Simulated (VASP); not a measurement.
Computed with LDA (Ceperley-Alder, Perdew-Zunger), VASP's LDA PAW potentials (set 64) (plane waves; VASP 6.6.1).

A VASP calculation is set up with these files.

**POSCAR**
```
CrO2
1
    4.2581847033     0.0000000000     0.0000000000
    0.0000000000     4.2581847033     0.0000000000
    0.0000000000     0.0000000000     2.8132853842
Cr O
2 4
Direct
  0.0000000000   0.0000000000   0.0000000000
  0.5000000000   0.5000000000   0.5000000000
  0.3017783413   0.3017783413   1.0000000000
  0.8017783413   0.1982216587   0.5000000000
  0.1982216587   0.8017783413   0.5000000000
  0.6982216587   0.6982216587   0.0000000000
```

### KPOINTS
```
Automatic mesh
0
Gamma
7 7 11
0 0 0
```

INCAR:
```
PREC = Accurate
LORBIT = 10
SIGMA = 0.1   # width (eV)
SYSTEM = CrO2
NSW = 40   # most ionic steps
NELM = 100   # most electronic steps
LWAVE = F
ISPIN = 2
LCHARG = F
EDIFF = 1E-6   # SCF stop (eV)
EDIFFG = -0.02   # ionic stop
ALGO = Normal   # blocked Davidson
PSTRESS = 200
LMAXMIX = 4   # l cut-off of mixed one-centre charges
LASPH = T   # aspherical one-centre terms
ISIF = 3   # ions, shape and volume
IBRION = 2   # conjugate gradients
LREAL = F
ENCUT = 620   # plane-wave cut-off (eV)
ISMEAR = 1   # Methfessel-Paxton
MAGMOM = 2.0 2.0 -0.0 -0.0 -0.0 -0.0
```

POTCAR, in this order: Cr_pv O (LDA.64 set). Program: vasp_std.

The moments were started parallel, and other spin orders were not tried in this run.

Question: What does the run give for the energy per atom (σ→0), cell moment, pressure, band gap (on the k-mesh)?

Answer: 
```json
{
 "energy per atom (σ→0)": "-9.247 eV/atom",
 "cell_moment": "3.99 μB",
 "band gap (on the k-mesh)": "none (metal, semimetal or under 0.01 eV)",
 "pressure": "19.99 GPa"
}
```

### OSZICAR
```
...
DAV:  10    -0.554877395896E+02    0.13429E-02   -0.13806E-01  8050   0.355E+00    0.107E+00
DAV:  11    -0.554859206260E+02    0.18190E-02   -0.12545E-02  9808   0.771E-01    0.615E-01
DAV:  12    -0.554851528141E+02    0.76781E-03   -0.31348E-03  9464   0.551E-01    0.309E-01
DAV:  13    -0.554851264349E+02    0.26379E-04   -0.79661E-04  9564   0.256E-01    0.978E-02
DAV:  14    -0.554851121431E+02    0.14292E-04   -0.72693E-05  9110   0.634E-02    0.338E-02
DAV:  15    -0.554851077777E+02    0.43654E-05   -0.21785E-05  9470   0.346E-02    0.147E-02
DAV:  16    -0.554851075891E+02    0.18861E-06   -0.21771E-06  5826   0.102E-02
   1 F= -.49117413E+02 E0= -.49117176E+02  d E =-.491174E+02  mag=     3.9913
```

The compound is CrO2 in the rutile structure. It was relaxed first under an external pressure of 20 GPa. The tetragonal symmetry was kept, so the orthorhombic distortion to the CaCl2 type, which CrO2 undergoes under pressure, could not appear. With PSTRESS set, F and E0 in the last line of OSZICAR include the pressure-volume term; the energy per atom above doesn't.
